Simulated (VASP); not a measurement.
From an unnamed-code input to VASP: InBi (zincblende)

Unnamed-code input

```yaml
crystal:
  lattice:
    - [0.0, 3.380778812, 3.380778812]
    - [3.380778812, 0.0, 3.380778812]
    - [3.380778812, 3.380778812, 0.0]
  atoms:
    - { symbol: In, position: [0.0, 0.0, 0.0] }
    - { symbol: Bi, position: [0.25, 0.25, 0.25] }
kpoints:
  mp_grid: { grid: [6, 6, 6] }
  band_path:
    path:
      - [0.0, 0.0, 0.0]
      - [0.5, 0.0, 0.5]
      - [0.5, 0.25, 0.75]
      - [0.375, 0.375, 0.75]
      - [0.5, 0.5, 0.5]
      - [0.625, 0.25, 0.625]
    npoints: 1
hamiltonian:
  xc: pbesol
scf:
  occupations: { method: fermi_dirac, width: 0.02 }
  n_extra_bands: 4
output:
  forces: true
  stress: true
  eigenvalues: true
```

**Question.** Translate this input to VASP.

**Answer.** 

INCAR

```
NELM = 120
NSW = 0
ISIF = 2
LCHARG = .FALSE.
ISMEAR = -1
IBRION = -1
LWAVE = .FALSE.
NBANDS = 21
ENCUT = 520
PREC = Accurate
SIGMA = 0.02
LASPH = .TRUE.
GGA = PS
EDIFF = 1E-7
LREAL = .FALSE.
```

KPOINTS

```
KPOINTS created by Atomic Simulation Environment
0
Gamma
6 6 6
0 0 0
```

KPOINTS_OPT

```
special points
6
Reciprocal
0.0000000000 0.0000000000 0.0000000000 1
0.5000000000 0.0000000000 0.5000000000 1
0.5000000000 0.2500000000 0.7500000000 1
0.3750000000 0.3750000000 0.7500000000 1
0.5000000000 0.5000000000 0.5000000000 1
0.6250000000 0.2500000000 0.6250000000 1
```

POSCAR

```
In Bi
 1.0000000000000000
    -0.0000000000000000    3.3807788119918927    3.3807788119918927
     3.3807788119918927    0.0000000000000000    3.3807788119918927
     3.3807788119918927    3.3807788119918927    0.0000000000000000
 In  Bi
   1   1
Cartesian
  0.0000000000000000  0.0000000000000000 -0.0000000000000000
  1.6903894059959463  1.6903894059959463  1.6903894059959463
```

VASP ran with the recommended PBE PAW datasets (28 valence electrons in the cell). Other inputs would serve too.

```
                                                     unnamed                               VASP
gap between bands v and c  -0.23 eV (bands overlap: a metal)  -0.23 eV (bands overlap: a metal)
         least direct gap                            0.00 eV                            0.00 eV
                 pressure                           -0.6 GPa                           -0.6 GPa
```

Each program uses its own PAW datasets. VASP's cell holds 28 valence electrons and the unnamed code's 28. The unnamed code's stress includes a Pulay correction; VASP's doesn't.
